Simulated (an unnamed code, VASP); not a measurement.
# Cross-check of Co36H between VASP and the unnamed code, part 2 of 2

One calculation is typed for both programs; each brings its own data sets and cutoff. How far apart do they land?  The structure shown is the end of the VASP relaxation below.

VASP 6.6.1 and the unnamed code.

So far: The starting structure; VASP: relaxation, PBEsol.

### Step 3. The unnamed code: single point, PBEsol

Level of this step: the unnamed code beside VASP: Kohn-Sham DFT, plane waves, PBEsol (unnamed code).

The unnamed code runs on its default PAW (the set named soft_2) files.

The same cell, functional, mesh and smearing now go to the unnamed code, which takes its cutoff from its data sets.

input.yaml

```yaml
crystal:
  lattice:
    - [7.35945503, 0.0, 0.0]
    - [-3.67972752, 6.37347502, 0.0]
    - [0.0, 0.0, 7.91217175]
  atoms:
    - { symbol: Co, position: [0.99526031, 0.99763016, 0.99732641], spin: 2.0 }
    - { symbol: Co, position: [0.99956308, 0.99978154, 0.50028768], spin: 2.0 }
    - { symbol: Co, position: [0.99954901, 0.33378432, 0.99965003], spin: 2.0 }
    - { symbol: Co, position: [0.99989679, 0.33343654, 0.50001589], spin: 2.0 }
    - { symbol: Co, position: [0.99954901, 0.66576468, 0.99965003], spin: 2.0 }
    - { symbol: Co, position: [0.99989679, 0.66646025, 0.50001589], spin: 2.0 }
    - { symbol: Co, position: [0.33570317, 0.99763016, 0.99732641], spin: 2.0 }
    - { symbol: Co, position: [0.33355179, 0.99978154, 0.50028768], spin: 2.0 }
    - { symbol: Co, position: [0.33570317, 0.33807302, 0.99732641], spin: 2.0 }
    - { symbol: Co, position: [0.33355179, 0.33377025, 0.50028768], spin: 2.0 }
    - { symbol: Co, position: [0.33329548, 0.66664775, 0.99998882], spin: 2.0 }
    - { symbol: Co, position: [0.33334123, 0.66667062, 0.49995504], spin: 2.0 }
    - { symbol: Co, position: [0.66668559, 3.785e-05, 0.99998882], spin: 2.0 }
    - { symbol: Co, position: [0.66666272, 0.9999921, 0.49995504], spin: 2.0 }
    - { symbol: Co, position: [0.66756866, 0.33378432, 0.99965003], spin: 2.0 }
    - { symbol: Co, position: [0.66687309, 0.33343654, 0.50001589], spin: 2.0 }
    - { symbol: Co, position: [0.66668559, 0.66664775, 0.99998882], spin: 2.0 }
    - { symbol: Co, position: [0.66666272, 0.66667062, 0.49995504], spin: 2.0 }
    - { symbol: Co, position: [0.10874127, 0.22459206, 0.25267359], spin: 2.0 }
    - { symbol: Co, position: [0.11089265, 0.22244068, 0.74971232], spin: 2.0 }
    - { symbol: Co, position: [0.11114896, 0.55557448, 0.25001118], spin: 2.0 }
    - { symbol: Co, position: [0.11110321, 0.55555161, 0.75004496], spin: 2.0 }
    - { symbol: Co, position: [0.10874127, 0.8841492, 0.25267359], spin: 2.0 }
    - { symbol: Co, position: [0.11089265, 0.88845197, 0.74971232], spin: 2.0 }
    - { symbol: Co, position: [0.44918413, 0.22459206, 0.25267359], spin: 2.0 }
    - { symbol: Co, position: [0.44488136, 0.22244068, 0.74971232], spin: 2.0 }
    - { symbol: Co, position: [0.44489543, 0.55645755, 0.25034997], spin: 2.0 }
    - { symbol: Co, position: [0.44454765, 0.55576198, 0.74998411], spin: 2.0 }
    - { symbol: Co, position: [0.44489543, 0.8884379, 0.25034997], spin: 2.0 }
    - { symbol: Co, position: [0.44454765, 0.88878568, 0.74998411], spin: 2.0 }
    - { symbol: Co, position: [0.77775886, 0.22218437, 0.25001118], spin: 2.0 }
    - { symbol: Co, position: [0.77778173, 0.22223012, 0.75004496], spin: 2.0 }
    - { symbol: Co, position: [0.77775886, 0.55557448, 0.25001118], spin: 2.0 }
    - { symbol: Co, position: [0.77778173, 0.55555161, 0.75004496], spin: 2.0 }
    - { symbol: Co, position: [0.77687579, 0.8884379, 0.25034997], spin: 2.0 }
    - { symbol: Co, position: [0.77757136, 0.88878568, 0.74998411], spin: 2.0 }
    - { symbol: H, position: [0.22222222, 0.11111111, 0.125] }
hamiltonian:
  xc: pbesol
  pseudopotentials: { kind: paw }
magnetization:
  spin_polarized: true
kpoints:
  mp_grid: { grid: [5, 5, 4] }
scf:
  occupations: { method: methfessel_paxton, width: 0.2 }
  n_extra_bands: 51
output:
  forces: true
  eigenvalues: true
```

Launch:

```console
dft run input.yaml --threads 8 --pin off --max-ram 18432MiB --backend cpu --events-out ev --progress --plain --runs-dir out
```

Numbers of over 12 decimals in the logs are rounded to 6 here.

Output:

```text
Warning: the band count 358 (scf.n_extra_bands) hosts the net moment |M| = 72.0000 μB (N_el = 613) but caps the reachable moment at 2·n_bands − N_el = 103.0000 μB, below the 411 bands that the automatic rule leaves for it — a moment growing past the seed, or the majority channel's smearing tail, pins there with fewer empty majority states than that count leaves; raise or omit scf.n_extra_bands unless the cap is intended
scf.n_extra_bands = 51 over 307 filled bands (N_el = 613.0): the run solves 358 bands
Engine: dft, aarch64-unknown-linux-gnu
Pseudopotentials: kind: paw
Pseudopotential: Co, paw, valence charge 17, recommended cutoff 420 eV (normal), Co.paw
Pseudopotential: H, paw, valence charge 1, recommended cutoff 420 eV (normal), H.paw
Functional definition: PBEsol
  exchange = pbesol_x
  correlation = pbesol_c
Crystal: 37 atoms, lattice volume = 371.123 Å³
Basis set: ecut = 420 eV, 7203 PW (Γ), exchange–correlation on 100×100×108 points (8 copies of the dense FFT grid, shifted against one another)
Bands: 358, of which v1, the nominal top of the filled ones, is band 307 counted from 1 (306 counted from 0)
Symmetry: 12 space group operations
Space group: P-3m1 (ITA 164), of the structure as read, at distance tolerance 7.2e-5 Å
Magnetic group: BNS 164.85 (UNI 1315), of the structure as read, at distance tolerance 7.2e-5 Å
k-points: 17 of 100
Non-local potential: Co, projectors of the file, l = 0: 3, l = 1: 2, l = 2: 3, l = 3: 1
Non-local potential: H, projectors of the file, l = 0: 2, l = 1: 1
PAW form: soft (Blöchl's): semilocal exchange-correlation on the pseudo side does not see the compensation charge
PAW frozen core: Co, regenerated for the run's functional, and the local potential with it (the file was generated under x = pbe(κ = 0.804, μ = 0.219515), c = pbe(β = 0.066725))
PAW one-centre angular grid: Co, 590 points (default); XC on 64 Gauss nodes
PAW one-centre angular grid: H, 110 points (default); XC on 64 Gauss nodes
Initial density: superposition of atomic densities (chi_scale 0.1, normalization cell)
Starting moments: Σ|m| = 72 μB on 36 of 37 sites
Initial wavefunctions: pseudopotential atomic-orbital guess
Functional: x = pbesol(κ = 0.804, μ = 0.123457), c = pbesol(β = 0.046)
SCF iter   1: F=—  HF=-183346.784640 eV  |F-HF|=—  |Δ(HF+E_count)|=         —  Δρ=7.73e-2 (↑7.73e-2 ↓6.08e-2)  dr2=3.72e1  dr2_m=1.47e0  M=58.206 μB ∫|m|=60.123 μB  β_m=0.30  ethr=3.10e-3  ⟨swp⟩=4.0  Hψ=36581  notcnv=0
Mixer restart at iter 1: flushing history
preconditioner: auto → Kerker (q_TF=auto, 2.966 Å⁻¹)  [metal: Δε(μ)=0.006 eV  Ē_g=4.692 eV  σ=0.200 eV  W_gap=0.02  n_scr=162 (ndim 8)  ℏωp=34.7 eV  f_vac=0.000  D(μ)=35.87/eV (n_scr^D=454)]
spin=Collinear: Kerker preconditioning applied to the charge; magnetization (m = ρ↑ − ρ↓) channel mixes plain (no charge-response kernel on spin).
SCF iter   2: F=—  HF=-183336.650112 eV  |F-HF|=—  |Δ(HF+E_count)|=    1.01e1  Δρ=2.63e-2 (↑1.96e-2 ↓2.63e-2)  dr2=4.09e0  dr2_m=5.25e-1  M=59.472 μB ∫|m|=62.043 μB  β_m=0.36  ethr=3.10e-3  ⟨swp⟩=2.1  Hψ=21001  notcnv=0  defer=318
SCF iter   3: F=—  HF=-183349.381305 eV  |F-HF|=—  |Δ(HF+E_count)|=    1.27e1  Δρ=1.06e-2 (↑1.06e-2 ↓9.59e-3)  dr2=1.83e-1  dr2_m=2.27e-1  M=58.606 μB ∫|m|=62.018 μB  β_m=0.54  ethr=6.67e-4  ⟨swp⟩=2.0  Hψ=14725  notcnv=0  defer=318
SCF iter   4: F=—  HF=-183360.685673 eV  |F-HF|=—  |Δ(HF+E_count)|=    1.13e1  Δρ=9.03e-3 (↑8.89e-3 ↓9.03e-3)  dr2=5.14e-1  dr2_m=5.36e-2  M=57.356 μB ∫|m|=61.618 μB  β_m=0.77  ethr=2.98e-5  ⟨swp⟩=2.0  Hψ=25690  notcnv=0  defer=354
SCF iter   5: F=—  HF=-183363.594101 eV  |F-HF|=—  |Δ(HF+E_count)|=    2.91e0  Δρ=4.14e-3 (↑3.56e-3 ↓4.14e-3)  dr2=1.27e-1  dr2_m=6.13e-3  M=56.562 μB ∫|m|=61.269 μB  β_m=0.74  ethr=2.98e-5  ⟨swp⟩=2.0  Hψ=25189  notcnv=0  defer=354
SCF iter   6: F=—  HF=-183363.729754 eV  |F-HF|=—  |Δ(HF+E_count)|=   1.36e-1  Δρ=1.74e-3 (↑1.46e-3 ↓1.74e-3)  dr2=2.42e-2  dr2_m=1.55e-3  M=56.383 μB ∫|m|=61.178 μB  β_m=0.72  ethr=2.07e-5  ⟨swp⟩=2.0  Hψ=17975  notcnv=0  defer=276
SCF iter   7: F=—  HF=-183363.748068 eV  |F-HF|=—  |Δ(HF+E_count)|=   1.83e-2  Δρ=1.31e-3 (↑1.31e-3 ↓1.21e-3)  dr2=9.57e-3  dr2_m=2.03e-4  M=56.290 μB ∫|m|=61.147 μB  β_m=0.76  ethr=3.95e-6  ⟨swp⟩=2.0  Hψ=22183  notcnv=0  defer=239
SCF iter   8: F=—  HF=-183363.747347 eV  |F-HF|=—  |Δ(HF+E_count)|=   7.21e-4  Δρ=6.66e-4 (↑4.71e-4 ↓6.66e-4)  dr2=2.58e-3  dr2_m=1.42e-4  M=56.292 μB ∫|m|=61.158 μB  β_m=0.88  ethr=1.56e-6  ⟨swp⟩=2.0  Hψ=16786  notcnv=0  defer=233
SCF iter   9: F=—  HF=-183363.747292 eV  |F-HF|=—  |Δ(HF+E_count)|=   5.48e-5  Δρ=2.01e-4 (↑1.45e-4 ↓2.01e-4)  dr2=3.44e-4  dr2_m=9.52e-6  M=56.292 μB ∫|m|=61.161 μB  β_m=0.84  ethr=4.21e-7  ⟨swp⟩=2.0  Hψ=22054  notcnv=0  defer=232
[...]
iteration 11: the input's own smearing fills from here on; a Gaussian of 0.2 eV has filled iterations ahead of it
SCF iter  12: F=—  HF=-183363.444494 eV  |F-HF|=—  |Δ(HF+E_count)|=   5.03e-4  S|Δr|=    0.00e0  Δρ=8.10e-4 (↑6.92e-4 ↓8.10e-4)  dr2=1.66e-3  dr2_m=1.52e-3  M=56.559 μB ∫|m|=61.447 μB  β_m=0.82  ethr=1.98e-8  ⟨swp⟩=2.0  Hψ=22204  notcnv=0  defer=231
[...]
SCF iter  16: F=—  HF=-183363.444658 eV  |F-HF|=—  |Δ(HF+E_count)|=   5.56e-6  S|Δr|=    0.00e0  Δρ=3.06e-5 (↑3.06e-5 ↓2.95e-5)  dr2=3.69e-6  dr2_m=1.23e-6  M=56.609 μB ∫|m|=61.521 μB  β_m=0.45  ethr=1.42e-8  ⟨swp⟩=1.3  Hψ=12182  notcnv=0  defer=231
SCF iter  17: F=—  HF=-183363.444660 eV  |F-HF|=—  |Δ(HF+E_count)|=   1.10e-6  S|Δr|=    0.00e0  Δρ=1.19e-5 (↑1.09e-5 ↓1.19e-5)  dr2=5.17e-7  dr2_m=2.86e-7  M=56.609 μB ∫|m|=61.523 μB  β_m=0.66  ethr=6.02e-10  ⟨swp⟩=2.0  Hψ=16609  notcnv=0  defer=231
SCF iter  18: F=—  HF=-183363.444660 eV  |F-HF|=—  |Δ(HF+E_count)|=   6.35e-7  S|Δr|=    0.00e0  Δρ=4.06e-5 (↑1.48e-5 ↓4.06e-5)  dr2=1.01e-5  dr2_m=6.60e-7  M=56.609 μB ∫|m|=61.524 μB  β_m=0.45  ethr=8.43e-11  ⟨swp⟩=2.0  Hψ=20037  notcnv=0  defer=231  recentre
SCF iter  19: F=—  HF=-183363.444660 eV  |F-HF|=—  |Δ(HF+E_count)|=   3.67e-7  S|Δr|=    0.00e0  Δρ=6.33e-6 (↑2.75e-6 ↓6.33e-6)  dr2=1.32e-7  dr2_m=3.89e-8  M=56.609 μB ∫|m|=61.524 μB  β_m=0.65  ethr=8.43e-11  ⟨swp⟩=2.0  Hψ=17240  notcnv=0  defer=231
SCF iter  20: F=—  HF=-183363.444660 eV  |F-HF|=—  |Δ(HF+E_count)|=   3.11e-8  S|Δr|=    0.00e0  Δρ=8.40e-6 (↑2.33e-6 ↓8.40e-6)  dr2=4.54e-7  dr2_m=3.23e-8  M=56.609 μB ∫|m|=61.524 μB  β_m=0.45  ethr=1.63e-11  ⟨swp⟩=7.4  Hψ=38673  notcnv=0  recentre
SCF iter  21: F=-183363.444660 eV  HF=-183363.444660 eV  |F-HF|=8.96e-9  |Δ(HF+E_count)|=   1.52e-8  S|Δr|=    0.00e0  Δρ=1.62e-6 (↑7.47e-7 ↓1.62e-6)  dr2=1.12e-8  dr2_m=2.23e-9  M=56.609 μB ∫|m|=61.524 μB  ethr=1.63e-11  ⟨swp⟩=2.0  Hψ=34537  notcnv=0
SCF 1 converged in 21 iterations: F = -183363.444660 eV  dr2 = 1.12e-8
  greatest PAW one-centre occupation: 1.001 electrons in one spin orbital (limit 2), on the Co atom at site 22 (counted from 0), in its partial waves of l = 1
this state was not tested for a lower state beside it, because cold or Methfessel-Paxton smearing, or corrected tetrahedra, fill the levels in a way that the test cannot read (fill_not_monotonic; see scf.lower_state_search)
SCF converged after 21 iterations
Magnetization: 56.6089 μB (334.8045 up, 278.1955 down)
Absolute magnetization: 61.5475 μB (∫|ρ↑−ρ↓|, with the PAW one-centre terms)
Spin contamination: 0.8038 ħ² per cell (⟨S²⟩ above its minimum at these occupations)
Per-site moments (μB) at R_I (Å): [(1.458975, 0.727793), (1.656295, 1.001269), (1.664399, 1.001798), (1.644604, 0.989560), (1.664399, 1.001798), (1.644604, 0.989560), (1.458975, 0.727793), (1.656295, 1.001269), (1.458975, 0.727793), (1.656295, 1.001269), (1.640227, 1.001191), (1.649659, 1.001798), (1.640227, 1.001191), (1.649659, 1.001798), (1.664399, 1.001798), (1.644604, 0.989560), (1.640227, 1.001191), (1.649659,  [...]
Free energy (F): -183363.444660 eV
Harris-Foulkes:  -183363.444660 eV  (|F-HF|=8.96e-9)
Internal energy: -183363.467043 eV  (E = F + TS)
E sigma→0 (E₀):  -183363.450255 eV
Entropy (-TS):   0.022383 eV (0.605 meV/atom)
Fermi energy:    19.741251 eV
--- Per-component energies (eV) ---
  E_band       = -8117.692493
  E_kinetic    = 16410.172858
  E_local      = -99237.732313  (includes V_loc(G=0)·N_el)
  E_nonlocal   = 16402.425985
  E_hartree    = 41624.639210
  E_xc         = -5710.638552
  E_vxc        = -7404.416499  (∫ρ·V_xc dr)
  E_paw        = -53375.580762  (= ΣΔE_a)
  E_vpaw       = -17537.434872  (= ΣTr[D̂ρ^β])
  E_aug_tail   = 0.000732  (compensation charges beyond the density's cutoff)
  E_ewald      = -99483.537293
  E_core_change = 6.783093  (= ΣΔE_core)
  E_smearing   = 0.022383  (= −TS)
  E_closure    = -0.000000  (closes the sum)
  Σ components = -183363.444660   (vs F -183363.444660, Δ=0.00e0)
--- Forces (eV/Å), atoms counted from 1 ---
  atom   1  Co     0.02600417     0.01501351     0.00719747
  atom   2  Co    -0.00863987    -0.00498823     0.00250591
  atom   3  Co    -0.00534946     0.00308851    -0.01204657
  atom   4  Co    -0.02229196     0.01287027     0.02342922
  atom   5  Co     0.00000000    -0.00617703    -0.01204657
  atom   6  Co     0.00000000    -0.02574054     0.02342922
  atom   7  Co    -0.02600417     0.01501351     0.00719747
  atom   8  Co     0.00863987    -0.00498823     0.00250591
  atom   9  Co     0.00000000    -0.03002702     0.00719747
  atom  10  Co    -0.00000000     0.00997646     0.00250591
  atom  11  Co    -0.00209112    -0.00120731    -0.00044562
  atom  12  Co    -0.00704232    -0.00406588    -0.00477862
  atom  13  Co    -0.00000000     0.00241461    -0.00044562
  atom  14  Co    -0.00000000     0.00813177    -0.00477862
  atom  15  Co     0.00534946     0.00308851    -0.01204657
  atom  16  Co     0.02229196     0.01287027     0.02342922
  atom  17  Co     0.00209112    -0.00120731    -0.00044562
  atom  18  Co     0.00704232    -0.00406588    -0.00477862
  atom  19  Co     0.02600417    -0.01501351    -0.00719747
  atom  20  Co    -0.00863987     0.00498823    -0.00250591
  atom  21  Co     0.00209112     0.00120731     0.00044562
  atom  22  Co     0.00704232     0.00406588     0.00477862
  atom  23  Co    -0.00000000     0.03002702    -0.00719747
  atom  24  Co     0.00000000    -0.00997646    -0.00250591
[...]
atom  30  Co     0.02229196    -0.01287027    -0.02342922
  atom  31  Co     0.00000000    -0.00241461     0.00044562
  atom  32  Co     0.00000000    -0.00813177     0.00477862
  atom  33  Co    -0.00209112     0.00120731     0.00044562
  atom  34  Co    -0.00704232     0.00406588     0.00477862
  atom  35  Co    -0.00534946    -0.00308851     0.01204657
  atom  36  Co    -0.02229196    -0.01287027    -0.02342922
  atom  37  H      0.00000000     0.00000000     0.00000000
  max |Σ_I F_I| component: 2.08e-17 eV/Å
--- Band table (eV; the first three rows and the last of 34) ---
  k-point 0 ↑: bands = [... 303 lower, 18.8601, 18.8709, 18.8709, 18.8794, 18.8794, 18.8821, 18.8960, 18.8971, ... 47 higher]
  k-point 1 ↑: bands = [... 303 lower, 18.7781, 18.7781, 18.7935, 18.7935, 18.8016, 18.8681, 18.8681, 18.8884, ... 47 higher]
  k-point 2 ↑: bands = [... 303 lower, 18.7080, 18.7080, 18.7144, 18.7144, 18.7169, 18.7169, 18.7370, 18.7370, ... 47 higher]
  k-point 16 ↓: bands = [... 303 lower, 20.5469, 20.5714, 20.6055, 20.7884, 20.8071, 20.8327, 20.8378, 20.8480, ... 47 higher]
```

It took 4.8 min on 8 threads of Arm Neoverse N1, shared host; peak memory 7.2 GiB; 37 min of CPU time.

### Step 4. Differences

Known differences besides the PAW data sets themselves: the data sets hold 613 valence electrons in the unnamed code (default PAW (the set named soft_2) files) and 325 in VASP; the cutoff is 420 eV in the unnamed code and 300 eV in VASP (PREC = Normal, projectors in real space); the unnamed code makes its cores anew for this functional, VASP keeps those of its PBE data sets; site moments are counted in spheres of each program's own size. Total energies have different zeros and are not compared.

The two programs side by side:

| quantity | unnamed code | VASP | difference |
| --- | --- | --- | --- |
| total moment (μB) | 56.61 | 56.42 | +0.18 |
| moment on Co3 (μB) | 1.66 | 1.60 | +0.06 |
| moment on Co5 (μB) | 1.66 | 1.60 | +0.06 |
| moment on Co15 (μB) | 1.66 | 1.60 | +0.06 |
| moment on Co29 (μB) | 1.66 | 1.60 | +0.06 |
| moment on Co27 (μB) | 1.66 | 1.60 | +0.06 |
| moment on Co35 (μB) | 1.66 | 1.60 | +0.06 |
| moment on Co10 (μB) | 1.66 | 1.59 | +0.06 |
| moment on Co2 (μB) | 1.66 | 1.59 | +0.06 |

At this near-relaxed geometry the largest component of a force difference is 24 meV/Å.

### Step 5. Outcome

```yaml
difference_in_total_moment_single_point_pbesol: 0.18 μB
r_m_s_force_difference_single_point_pbesol: 6.9 meV/Å
```

In words: The r.m.s. force difference is 6.9 meV/Å (single point, PBEsol), within the 12 meV/Å picked in this series as the mark of a large difference. How closely two codes agree says nothing of how well the functional describes the real material.

[Lines on the potential files, build, host, timing and source positions are cut from VASP's logs without a mark.]

[Logs are printed without paths, hosts, clocks, repeated set-up lines and the standing remarks that a program may print on its own settings, such as how far it seeks lower states.]

[Hosts, paths, dates, database ids (printed as entryN), source tags and the programs' standing remarks are cut or masked in the printed files.]
